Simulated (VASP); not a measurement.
A VASP calculation is set up with these files.

### INCAR
```
SYSTEM = Sn
PREC = Accurate
ENCUT = 520
EDIFF = 1E-7
NELM = 100
ALGO = Normal
LREAL = .FALSE.
LASPH = .TRUE.
ISMEAR = -5
GGA = PE
LMAXMIX = 4
LWAVE = .FALSE.
LCHARG = .TRUE.
LORBIT = 11
NEDOS = 601
ISIF = 2
```

**POSCAR**
```
Sn
1
    0.0000000000     3.3268854953     3.3268854953
    3.3268854953     0.0000000000     3.3268854953
    3.3268854953     3.3268854953     0.0000000000
Sn
2
Direct
  0.0000000000   0.0000000000   0.0000000000
  0.2500000000   0.2500000000   0.2500000000
```

### KPOINTS
```
Automatic mesh
0
Gamma
11 11 11
0 0 0
```

POTCAR, in this order: Sn_d (PBE.64 set). Program: vasp_std.

Task: Translate this PBE calculation to the unnamed code.

Result: One equivalent input (not run):
Unnamed-code input:
```yaml
crystal:
  lattice:
    - [0.0000000, 3.3268855, 3.3268855]
    - [3.3268855, 0.0000000, 3.3268855]
    - [3.3268855, 3.3268855, 0.0000000]
  atoms:
    - { symbol: Sn, position: [0.0000000, 0.0000000, 0.0000000] }
    - { symbol: Sn, position: [0.2500000, 0.2500000, 0.2500000] }
kpoints:
  mp_grid: { grid: [11, 11, 11] }
hamiltonian:
  xc: pbe
  pseudopotentials: { kind: paw }
scf:
  occupations: { method: tetrahedron }
  max_iter: 100
output: { forces: true, stress: true, eigenvalues: true }
```
The two are equivalent in intent, not identical: each code has its own PAW files, so the cut-off isn't converted (ENCUT is set for VASP's; basis.ecutwfc is left out, and the unnamed code then takes the one that its files recommend); the unnamed code stops its SCF on the density residual and VASP on the energy change (EDIFF).

The compound is Sn in the diamond structure, grey tin, stable below 13 °C. It was relaxed first, which changed the volume by +8 %.
